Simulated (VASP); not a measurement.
Consider the following.

```yaml
crystal:
  lattice:
    - [5.77522, 0.00000, 0.00000]
    - [0.00000, 5.77522, 0.00000]
    - [0.00000, 0.00000, 5.77522]
  atoms:
    - { symbol: Zn, position: [0.00000, 0.50000, 0.50000] }
    - { symbol: Zn, position: [0.50000, 0.00000, 0.50000] }
    - { symbol: Zn, position: [0.50000, 0.50000, 0.00000] }
    - { symbol: Cd, position: [0.00000, 0.00000, 0.00000] }
    - { symbol: Se, position: [0.73843, 0.73843, 0.26157] }
    - { symbol: Se, position: [0.73843, 0.26157, 0.73843] }
    - { symbol: Se, position: [0.26157, 0.26157, 0.26157] }
    - { symbol: Se, position: [0.26157, 0.73843, 0.73843] }
```

The numbers are results of r2SCAN meta-GGA, VASP's PBE PAW potentials (set 64) (plane waves; VASP), not measurements. Settings: 400 eV cut-off, 5×5×5 Γ-centred mesh, tetrahedra with Blöchl corrections, potentials Zn Cd Se.

The job: Zn3CdSe4 (space group P-43m), 8 atoms, r2SCAN, static run, 400 eV, 5×5×5 Γ-centred mesh, then bands along Γ–X–M–Γ–R–X and R–M with 10 points per line. Roughly how much core time does it take on a busy server core?

About 20 core-minutes (one run on a shared machine, a rough figure). That includes the bands along the lines. The mesh had 10 irreducible k-points, and the run had 43 bands, up to 3523 plane waves and 23 electronic steps.

The structure comes from a computed database's Zn3CdSe4 entry (P-43m); how it stands against other phases isn't given here. It was relaxed first.
